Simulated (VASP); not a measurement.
# SbPb (Pm-3m) in VASP: further runs

Runs on SbPb. Level: PBE. Tasks: single point, relaxation of cell and atoms.

Everything below comes from runs of VASP 6.6.1. Logs are shortened: lines on timing, memory, paths and dates and some standing lists are left out, and cuts for length are marked.

### Step 1. The cell of the first run

The structure is cubic, space group Pm-3m (No. 221). Conventional cell: a = 3.463 Å, b = 3.463 Å, c = 3.463 Å, α = 90.00°, β = 90.00°, γ = 90.00°. Within 3.9 Å of Sb (site symmetry m-3m) lie 8 Pb at 3.00 Å and 6 Sb at 3.46 Å. Pb (site symmetry m-3m) has 8 Sb at 3.00 Å and 6 Pb at 3.46 Å within 3.9 Å.

### Step 2. Single point, PBE

INCAR reads:

```
SYSTEM = SbPb
ALGO = Normal
EDIFF = 1E-6
ENCUT = 500
GGA = PE
GGA_COMPAT = .FALSE.
ISIF = 2
ISMEAR = 1
LASPH = .TRUE.
LCHARG = .FALSE.
LREAL = .FALSE.
LWAVE = .FALSE.
NBANDS = 16
NELM = 120
PREC = Accurate
SIGMA = 0.05
```

KPOINTS reads:

```
k-points
0
G
  6 6 6
  0 0 0
```

POSCAR reads:

```
SbPb
1.0
    3.4630935960      0.0000000000      0.0000000000
    0.0000000000      3.4630935960      0.0000000000
    0.0000000000      0.0000000000      3.4630935960
Sb Pb
1 1
Direct
    0.0000000000      0.0000000000      0.0000000000
    0.5000000000      0.5000000000      0.5000000000
```

Potentials or basis: VASP PAW PBE potentials, release 64 (Sb, Pb_d).

On the command line:

```sh
> cat potpaw_PBE.64/Sb/POTCAR potpaw_PBE.64/Pb_d/POTCAR > POTCAR
> mpirun -np 1 vasp_std > vasp.out
```

OUTCAR:

```text
SYSTEM = SbPb
   EDIFF = 1E-6
   ENCUT = 500
   GGA = PE
   ISIF = 2
   ISMEAR = 1
   LASPH = .TRUE.
   LREAL = .FALSE.
   NELM = 120
   PREC = Accurate

 ion  position               nearest neighbor table
   1  0.000  0.000  0.000-   2 3.00   2 3.00   2 3.00   2 3.00   2 3.00   2 3.00   2 3.00   2 3.00

   2  0.500  0.500  0.500-   1 3.00   1 3.00   1 3.00   1 3.00   1 3.00   1 3.00   1 3.00   1 3.00

  LATTYP: Found a simple cubic cell.
 ALAT       =     3.4630935960

  Lattice vectors:

 A1 = (   3.4630935960,   0.0000000000,   0.0000000000)
 A2 = (   0.0000000000,   3.4630935960,   0.0000000000)
 A3 = (   0.0000000000,   0.0000000000,   3.4630935960)

Analysis of symmetry for initial positions (statically):
=====================================================================
 Subroutine PRICEL returns:
 Original cell was already a primitive cell.

 Routine SETGRP: Setting up the symmetry group for a
 simple cubic supercell.

 Subroutine GETGRP returns: Found 48 space group operations
 (whereof 48 operations were pure point group operations)
 out of a pool of 48 trial point group operations.

The static configuration has the point symmetry O_h .

Analysis of symmetry for dynamics (positions and initial velocities):
=====================================================================
 Subroutine PRICEL returns:
 Original cell was already a primitive cell.

 Routine SETGRP: Setting up the symmetry group for a
 simple cubic supercell.

 Subroutine GETGRP returns: Found 48 space group operations
 (whereof 48 operations were pure point group operations)
 out of a pool of 48 trial point group operations.

The dynamic configuration has the point symmetry O_h .

 Subroutine INISYM returns: Found 48 space group operations
 (whereof 48 operations are pure point group operations),
 and found     1 'primitive' translations

----------------------------------------------------------------------------------------

                                     Primitive cell

  volume of cell :      41.5329

  direct lattice vectors                    reciprocal lattice vectors
     3.463093596  0.000000000  0.000000000     0.288759161  0.000000000  0.000000000
     0.000000000  3.463093596  0.000000000     0.000000000  0.288759161  0.000000000
     0.000000000  0.000000000  3.463093596     0.000000000  0.000000000  0.288759161

  length of vectors
     3.463093596  3.463093596  3.463093596     0.288759161  0.288759161  0.288759161

  position of ions in fractional coordinates (direct lattice)
     0.000000000  0.000000000  0.000000000
     0.500000000  0.500000000  0.500000000

  ion indices of the primitive-cell ions
   primitive index   ion index
                 1           1
                 2           2

----------------------------------------------------------------------------------------

 KPOINTS: k-points

Automatic generation of k-mesh.
 Grid dimensions read from file:
 generate k-points for:    6    6    6

 Generating k-lattice:

  Cartesian coordinates                     Fractional coordinates (reciprocal lattice)
     0.048126527  0.000000000  0.000000000     0.166666667  0.000000000  0.000000000
     0.000000000  0.048126527  0.000000000     0.000000000  0.166666667  0.000000000
     0.000000000  0.000000000  0.048126527     0.000000000  0.000000000  0.166666667

  Length of vectors
     0.048126527  0.048126527  0.048126527

  Shift w.r.t. Gamma in fractional coordinates (k-lattice)
     0.000000000  0.000000000  0.000000000

 Subroutine IBZKPT returns following result:
 ===========================================

 Found     20 irreducible k-points:

 Following reciprocal coordinates:
            Coordinates               Weight
  0.000000  0.000000  0.000000      1.000000
  0.166667  0.000000  0.000000      6.000000
  0.333333  0.000000  0.000000      6.000000
  0.500000  0.000000  0.000000      3.000000
  0.166667  0.166667  0.000000     12.000000
  0.333333  0.166667  0.000000     24.000000
[... 12 lines left out ...]
  0.500000  0.500000  0.333333      6.000000
  0.500000  0.500000  0.500000      1.000000
   k-points           NKPTS =     20   k-points in BZ     NKDIM =     20   number of bands    NBANDS=     16
   number of dos      NEDOS =    301   number of ions     NIONS =      2
   total plane-waves  NPLWV =  21952
   dimension x,y,z NGX =    28 NGY =   28 NGZ =   28
   dimension x,y,z NGXF=    56 NGYF=   56 NGZF=   56
   ions per type =               1   1
   NGX,Y,Z   is equivalent  to a cutoff of  13.44, 13.44, 13.44 a.u.
   NGXF,Y,Z  is equivalent  to a cutoff of  26.88, 26.88, 26.88 a.u.
 SYSTEM =  SbPb
   PREC   = accura    normal or accurate (medium, high low for compatibility)
   ISTART =      0    job   : 0-new  1-cont  2-samecut
   ICHARG =      2    charge: 1-file 2-atom 10-const
   ISPIN  =      1    spin polarized calculation?
   LNONCOLLINEAR =      F non collinear calculations
   LSORBIT =      F    spin-orbit coupling
   LASPH  =      T    aspherical Exc in radial PAW
   ENCUT  =  500.0 eV  36.75 Ry    6.06 a.u.   6.31  6.31  6.31*2*pi/ulx,y,z
   NELM   =    120;   NELMIN=  2; NELMDL= -5     # of ELM steps
   EDIFF  = 0.1E-05   stopping-criterion for ELM
   LREAL  =      F    real-space projection
[... 7 lines left out ...]
   TEBEG  =    0.0;   TEEND  =   0.0 temperature during run
   PSTRESS=    0.0 pullay stress
   NELECT =      19.0000    total number of electrons
   NUPDOWN=      -1.0000    fix difference up-down
   EMIN   =  10.00;   EMAX   =-10.00  energy-range for DOS
   EFERMI =   0.00;   METHOD = LEGACY
   ISMEAR =     1;   SIGMA  =   0.05  broadening in eV -4-tet -1-fermi 0-gaus
   EFERMI_NEDOS =   21; number of points for ismear=-14 and -15
   IALGO  =     38    algorithm
   IMIX   =      4    mixing-type and parameters
     AMIX     =   0.40;   BMIX     =  1.00
     AMIX_MAG =   1.60;   BMIX_MAG =  1.00
  volume/ion in A,a.u.               =      20.77       140.14
  Fermi-wavevector in a.u.,A,eV,Ry     =   1.261426  2.383750 21.649532  1.591196
  Thomas-Fermi vector in A             =   2.394886
   LORBIT       =      0    0 simple, 1 ext, 2 COOP (PROOUT), +10 PAW based schemes
   GGA     = PE    functional components
   LHFCALC =     F    Hartree Fock is set to
   AEXX    =    0.0000 exact exchange contribution
   IVDW    =     0    specifies the selected vdW correction
   LEPSILON=     F    determine dielectric tensor
   LRPA    =     F    only Hartree local field effects (RPA)
 non-spin polarized calculation
 Methfessel and Paxton  Order N= 1 SIGMA  =   0.05
  energy-cutoff  :      500.00
  volume of cell :       41.53
 maximum number of plane-waves:      1068
 NGX is ok and might be reduce to    28
   NGX = 13   NGY = 13   NGZ = 13

 number of electron      18.9999997 magnetization

 Free energy of the ion-electron system (eV)
  ---------------------------------------------------
  ext. energy  EPLUGINS =         0.00000000
  ---------------------------------------------------
  free energy    TOTEN  =        -5.86827964 eV

  energy without entropy =       -5.86747508  energy(sigma->0) =       -5.86801145

 E-fermi :  12.6246     XC(G=0): -11.7744

 val. band max:       12.5518119903   @ k =   0.3333   0.0000   0.0000
 cond. band min:      12.6437107838   @ k =   0.3333   0.1667   0.0000
 fundamental gap:      0.0918987935
 Fermi energy:        12.6245766249

 k-point     1 :       0.0000    0.0000    0.0000
  band No.  band energies     occupation
      1      -5.3027      2.00000
      2      -5.3027      2.00000
      3      -4.9832      2.00000
      4      -4.9832      2.00000
      5      -4.9832      2.00000
      6      -2.7450      2.00000
[... 8 lines left out ...]
     15      22.2297      0.00000
     16      23.9835      0.00000

 k-point     2 :       0.1667    0.0000    0.0000
  band No.  band energies     occupation
      1      -5.2977      2.00000
      2      -5.2364      2.00000
      3      -5.0179      2.00000
      4      -5.0179      2.00000
      5      -4.9823      2.00000
      6      -2.3567      2.00000
[... 8 lines left out ...]
     15      20.3476      0.00000
     16      22.3497      0.00000

 k-point     3 :       0.3333    0.0000    0.0000
  band No.  band energies     occupation
      1      -5.2877      2.00000
      2      -5.1104      2.00000
      3      -5.0860      2.00000
      4      -5.0860      2.00000
      5      -4.9804      2.00000
      6      -1.1785      2.00000
[... 8 lines left out ...]
     15      20.3697      0.00000
     16      22.5999      0.00000

 k-point     4 :       0.5000    0.0000    0.0000
  band No.  band energies     occupation
      1      -5.2827      2.00000
      2      -5.1194      2.00000
      3      -5.1194      2.00000
      4      -5.0500      2.00000
      5      -4.9795      2.00000
      6       0.6305      2.00000
[... 8 lines left out ...]
     15      19.4415      0.00000
     16      25.5319      0.00000

 k-point     5 :       0.1667    0.1667    0.0000
  band No.  band energies     occupation
      1      -5.2632      2.00000
      2      -5.1952      2.00000
      3      -5.0648      2.00000
      4      -5.0218      2.00000
      5      -5.0071      2.00000
      6      -1.9600      2.00000
[... 8 lines left out ...]
     15      20.6629      0.00000
     16      22.6988      0.00000

 k-point     6 :       0.3333    0.1667    0.0000
  band No.  band energies     occupation
      1      -5.2422      2.00000
      2      -5.1527      2.00000
      3      -5.0786      2.00000
      4      -5.0700      2.00000
      5      -5.0070      2.00000
      6      -0.7701      2.00000
[... 8 lines left out ...]
     15      22.4868      0.00000
     16      22.6256      0.00000
[... 191 lines left out ...]
 k-point    17 :       0.3333    0.3333    0.3333
  band No.  band energies     occupation
      1      -5.2439      2.00000
      2      -5.1979      2.00000
      3      -5.1979      2.00000
      4      -4.9408      2.00000
      5      -4.9408      2.00000
      6       1.9614      2.00000
[... 8 lines left out ...]
     15      24.6592      0.00000
     16      25.3305      0.00000

 k-point    18 :       0.5000    0.3333    0.3333
  band No.  band energies     occupation
      1      -5.2775      2.00000
      2      -5.2429      2.00000
      3      -5.1925      2.00000
      4      -4.9373      2.00000
      5      -4.8589      2.00000
      6       3.5433      2.00000
[... 8 lines left out ...]
     15      26.2079      0.00000
     16      26.9544      0.00000

 k-point    19 :       0.5000    0.5000    0.3333
  band No.  band energies     occupation
      1      -5.3141      2.00000
      2      -5.2362      2.00000
      3      -5.2362      2.00000
      4      -4.8965      2.00000
      5      -4.8123      2.00000
      6       4.2836      2.00000
[... 8 lines left out ...]
     15      27.7542      0.00000
     16      27.7542      0.00000

 k-point    20 :       0.5000    0.5000    0.5000
  band No.  band energies     occupation
      1      -5.2865      2.00000
      2      -5.2865      2.00000
      3      -5.2865      2.00000
      4      -4.8105      2.00000
      5      -4.8105      2.00000
      6       4.6522      2.00000
[... 8 lines left out ...]
     15      29.8586      0.00000
     16      30.1747      0.00000

------------------------ aborting loop because EDIFF is reached ----------------------------------------

  FORCE on cell =-STRESS in cart. coord.  units (eV):
  Direction    XX          YY          ZZ          XY          YZ          ZX
  --------------------------------------------------------------------------------------
  -------------------------------------------------------------------------------------
  Total       10.3321104     10.3321104     10.3321104      0.0000000     -0.0000000      0.0000000
  in kB      398.5721365    398.5721365    398.5721365      0.0000000     -0.0000000      0.0000000
  external PRESSURE =     398.5721365 kB  Pullay stress =       0.0000000 kB

 VOLUME and BASIS-vectors are now :
 -----------------------------------------------------------------------------
  energy-cutoff  :      500.00
  volume of cell :       41.53
      direct lattice vectors                 reciprocal lattice vectors
     3.463093596  0.000000000  0.000000000     0.288759161  0.000000000  0.000000000
     0.000000000  3.463093596  0.000000000     0.000000000  0.288759161  0.000000000
     0.000000000  0.000000000  3.463093596     0.000000000  0.000000000  0.288759161

 POSITION                                       TOTAL-FORCE (eV/Angst)
 -----------------------------------------------------------------------------------
      0.00000      0.00000      0.00000         0.000000      0.000000      0.000000
      1.73155      1.73155      1.73155         0.000000      0.000000      0.000000
 -----------------------------------------------------------------------------------
    total drift:                                0.000000      0.000000      0.000000

  FREE ENERGIE OF THE ION-ELECTRON SYSTEM (eV)
  ---------------------------------------------------
  free  energy   TOTEN  =        -5.8682796412 eV

  energy  without entropy=       -5.8674750801  energy(sigma->0) =       -5.86801145
```

It used 11 s of CPU time on 1 thread of Intel Xeon 8481C, with other jobs on the host.

What came out:

```yaml
Free_energy: -5.8683 eV
Pressure: 39.9 GPa
Band_gap_on_the_k_mesh: zero (an odd number of electrons rules out a gap without spin polarisation)
```

Levels at points of the mesh, in eV from the Fermi level:
```
           k point  band 5  band 6  band 7  band 8  band 9  band 10  band 11  band 12  band 13  band 14
(0.00, 0.00, 0.00)  -17.61  -15.37   -3.81   -2.18   -2.18    -2.18     3.40     3.40     9.61     9.61
(0.50, 0.00, 0.00)  -17.60  -11.99  -11.69    1.28    1.28     1.32     1.98     2.53     2.53     4.45
(0.50, 0.50, 0.00)  -17.44   -9.05   -8.91   -7.14   -7.14     1.97     4.68     5.12     5.12     7.77
(0.50, 0.50, 0.50)  -17.44   -7.97   -7.08   -3.32   -3.32    -3.32    -2.88    -2.88    -2.88    17.23
```

Caveat: the cell stands under pressure; spin-orbit coupling is left out, which moves the levels of the heavy elements; an odd number of electrons without spin polarisation forces a metal; a magnetic or distorted state may lie lower.

### Step 3. Single point, PBE

This run uses another cell than the first one, of 19.08 Å³/atom.

INCAR reads:

```
PREC = Accurate ; ENCUT = 500
EDIFF = 1E-6 ; ISMEAR = 1
SIGMA = 0.05 ; LREAL = False
LASPH = True ; NELM = 120
ALGO = Normal ; ISIF = 2
LWAVE = False ; LCHARG = True
GGA = PE ; LELF = True
LVHAR = True ; NBANDS = 16
GGA_COMPAT = False
```

KPOINTS reads:

```
regular mesh
0
Gamma
  6 6 6
```

POSCAR reads:

```
SbPb
1.0
    3.3666593654      0.0000000000      0.0000000000
    0.0000000000      3.3666593654      0.0000000000
    0.0000000000      0.0000000000      3.3666593654
Sb Pb
1 1
Direct
    0.0000000000      0.0000000000      0.0000000000
    0.5000000000      0.5000000000      0.5000000000
```

Potentials or basis: VASP PAW PBE potentials, release 64 (Sb, Pb_d).

On the command line:

```sh
> cat potpaw_PBE.64/Sb/POTCAR potpaw_PBE.64/Pb_d/POTCAR > POTCAR
> mpirun -np 1 vasp_std > vasp.out
```

It took 14 s on 1 thread of Intel Xeon (Emerald Rapids), shared host; peak memory 0.16 GiB.

It converged, with:

* Free energy: -4.8357 eV
* Pressure: 60.0 GPa
* Band gap on the k mesh: zero (an odd number of electrons rules out a gap without spin polarisation)

Levels at points of the mesh, in eV from the Fermi level:
```
           k point  band 7  band 8  band 9  band 10  band 11  band 12
(0.00, 0.00, 0.00)   -3.25   -2.44   -2.44    -2.44     3.36     3.36
(0.50, 0.00, 0.00)  -12.36    1.47    1.47     1.74     2.35     2.60
(0.50, 0.50, 0.00)   -9.12   -7.84   -7.84     2.15     4.98     5.19
(0.50, 0.50, 0.50)   -7.07   -3.57   -3.57    -3.57    -3.27    -3.27
```

Caveat: the cell stands under pressure; spin-orbit coupling is left out, which moves the levels of the heavy elements; an odd number of electrons without spin polarisation forces a metal; a magnetic or distorted state may lie lower.

### Step 4. Relaxation of cell and atoms, PBE

This run uses another cell than the first one, of 29.43 Å³/atom.

INCAR reads:

```
SYSTEM = SbPb
  PREC = Accurate
  ENCUT = 500
  EDIFF = 1E-7
  ISMEAR = 1
  SIGMA = 0.05
  LREAL = .FALSE.
  LASPH = .TRUE.
  NELM = 120
  ALGO = Normal
  ISIF = 3
  LWAVE = .FALSE.
  LCHARG = .FALSE.
  GGA = PE
  IBRION = 2
  NSW = 80
  EDIFFG = -0.01
  GGA_COMPAT = .FALSE.
  NELMIN = 4
```

KPOINTS reads:

```
Automatic mesh
0
G
  6 6 6
  0 0 0
```

POSCAR reads:

```
SbPb
1.0
    3.8900000000      0.0000000000      0.0000000000
    0.0000000000      3.8900000000      0.0000000000
    0.0000000000      0.0000000000      3.8900000000
Sb Pb
1 1
Direct
    0.0000000000      0.0000000000      0.0000000000
    0.5000000000      0.5000000000      0.5000000000
```

On the command line:

```sh
> cat potpaw_PBE.64/Sb/POTCAR potpaw_PBE.64/Pb_d/POTCAR > POTCAR
> mpirun -np 1 vasp_std > vasp.out
```

It took 44 s on 1 thread of Intel Xeon 8481C, shared host; peak memory 0.16 GiB.

It converged, with:

```yaml
Free_energy: -7.4659 eV
Relaxed_volume: 29.91 Å³/atom
Relaxed_cell: a = 3.911 Å, b = 3.911 Å, c = 3.911 Å, α = 90.00°, β = 90.00°, γ = 90.00°
Space_group_after_relaxing_to_0.1_Å: Pm-3m (No. 221)
Energy_gained_by_relaxing: 1.2 meV/atom
Ionic_steps: 3
Pressure_after_relaxing: 0.0 GPa
```

The path:
```
step  energy change (eV)  largest force (eV/Å)  pressure (GPa)  volume (Å³)
   1              0.0000                0.0000            0.84        58.86
   2             -0.0022                0.0000           -0.28        60.19
   3             -0.0025                0.0000            0.00        59.83
```

Final structure:
```xyz
2
Lattice="3.9112 0.0000 0.0000 0.0000 3.9112 0.0000 0.0000 0.0000 3.9112" Properties=species:S:1:pos:R:3 pbc="T T T"
Sb    0.0000    0.0000    0.0000
Pb    1.9556    1.9556    1.9556
```

Levels at points of the mesh, in eV from the Fermi level:
| k point | band 6 | band 7 | band 8 | band 9 | band 10 | band 11 | band 12 | band 13 |
| --- | --- | --- | --- | --- | --- | --- | --- | --- |
| (0.00, 0.00, 0.00) | -11.92 | -5.51 | -1.17 | -1.17 | -1.17 | 3.84 | 3.84 | 6.37 |
| (0.50, 0.00, 0.00) | -9.70 | -9.34 | 0.06 | 0.85 | 0.90 | 0.90 | 2.35 | 2.35 |
| (0.50, 0.50, 0.00) | -8.45 | -8.00 | -4.55 | -4.55 | 1.44 | 3.64 | 4.41 | 4.41 |
| (0.50, 0.50, 0.50) | -7.82 | -7.11 | -2.11 | -2.11 | -2.11 | -1.34 | -1.34 | -1.34 |

Caveat: the highest band is partly filled, so the run has too few bands; spin-orbit coupling is left out, which moves the levels of the heavy elements.

### Step 5. The runs side by side

| task | cell | gap on the mesh (eV) | pressure (GPa) |
| --- | --- | --- | --- |
| single point | a = 3.463 Å, 2 atoms | none | 39.9 |
| single point | a = 3.367 Å, 2 atoms | none | 60.0 |
| relaxation of cell and atoms | relaxed from a = 3.890 Å, 2 atoms | - | 0.0 |

Alike in all rows: level PBE; potentials or basis VASP PAW PBE potentials, release 64 (Sb, Pb_d); no spin polarisation; k mesh 6 × 6 × 6; cutoff (eV) 500; smearing methfessel-paxton 0.05 eV.

Caveats: spin-orbit coupling is left out, which moves the levels of the heavy elements; the cell stands under pressure (at least some runs); an odd number of electrons without spin polarisation forces a metal (at least some runs); a magnetic or distorted state may lie lower (at least some runs); the highest band is partly filled, so the run has too few bands (at least some runs).

Absolute energies hang on the potentials; compare differences alone.

The gap in the log of VASP goes by the Fermi energy; the results here count the filled bands.